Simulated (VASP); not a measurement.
```xyz
1
Lattice="-2.1643 2.1486 2.1734 2.1643 -2.1486 2.1734 2.1643 2.1486 -2.1734" Properties=species:S:1:pos:R:3 pbc="T T T"
Na     0.0000     0.0000     0.0000
```

The base run (VASP): PBE GGA, plane waves, VASP's PBE PAW potentials (set 64). Run with 400 eV cut-off, 11×11×11 Γ-centred mesh, first-order Methfessel-Paxton smearing of 0.10 eV, potentials Na_pv.

One setting is varied; ΔE counts from the base run. The base run took about 40 core-seconds. The timings are rough (shared machines, no repeats); factors under 2 mean little.

Pressures at a finite cut-off, here 400 eV, hold a Pulay part, which wasn't tested here.

```json
[
 {"setting": "SYMPREC = 1E-3", "cost over the base run": "within a factor of 2", "electronic steps": "9", "ΔE (meV/atom)": "0.0", "pressure (GPa)": "-0.76"},
 {"setting": "ISYM = 1", "cost over the base run": "within a factor of 2", "electronic steps": "9", "ΔE (meV/atom)": "0.0", "pressure (GPa)": "-0.76"},
 {"setting": "base run", "cost over the base run": "reference", "electronic steps": "9", "ΔE (meV/atom)": "0.0", "pressure (GPa)": "-0.76"},
 {"setting": "ISYM = 0", "cost over the base run": "about 2 times", "electronic steps": "9", "ΔE (meV/atom)": "0.0", "pressure (GPa)": "-0.76"},
 {"setting": "ISYM = -1", "cost over the base run": "about 4 times", "electronic steps": "9", "ΔE (meV/atom)": "0.0", "pressure (GPa)": "-0.76"}
]
```

Left out are runs that failed, have no time on record or changed the cell.

The compound is Na in the bcc structure. The cell was not relaxed at this level, it is distorted from the ideal structure.
